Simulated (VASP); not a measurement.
All values below come from PBEsol GGA, VASP's PBE PAW potentials (set 64) (plane waves; VASP 6.6.1). For the alloy's cell: Numerical set-up: 400 eV cut-off, 10×10×3 Γ-centred mesh, tetrahedra with Blöchl corrections, potentials In_d As Ga_d.

```tsv
end member	E (eV/atom)	V (Å³/atom)	gap (eV)
GaAs (zinc blende)	-4.5444	22.63	0.44
InAs (zinc blende)	-4.2451	28.24	0.00
```

An ordered cell with a fraction 0.75 of the second end member relaxes to

```
GaIn3As4
1.0
    0.00000     2.99090     2.99090
    2.99090     0.00000     2.99090
   11.98755    11.98755    -0.02396
In As Ga
3 4 1
Direct
  0.00937   0.00937   0.99297
  0.00054   0.00054   0.24960
  0.99192   0.99192   0.50606
  0.25322   0.25322   0.06009
  0.24474   0.24474   0.31644
  0.23644   0.23644   0.57267
  0.26348   0.26348   0.80239
  0.00029   0.00029   0.74978
```

Unless said otherwise, spin-orbit coupling is left out, though it shifts the bands of the heavy elements here.

### Question
Estimate the mixing energy, the deviation from a linear volume and the gap.

### Answer
Its energy is -4.2987 eV/atom, so the mixing energy is 21 meV/atom. The volume of 26.84 Å³/atom lies +0.0 % from the linear mean. The cell is without a gap at this level.
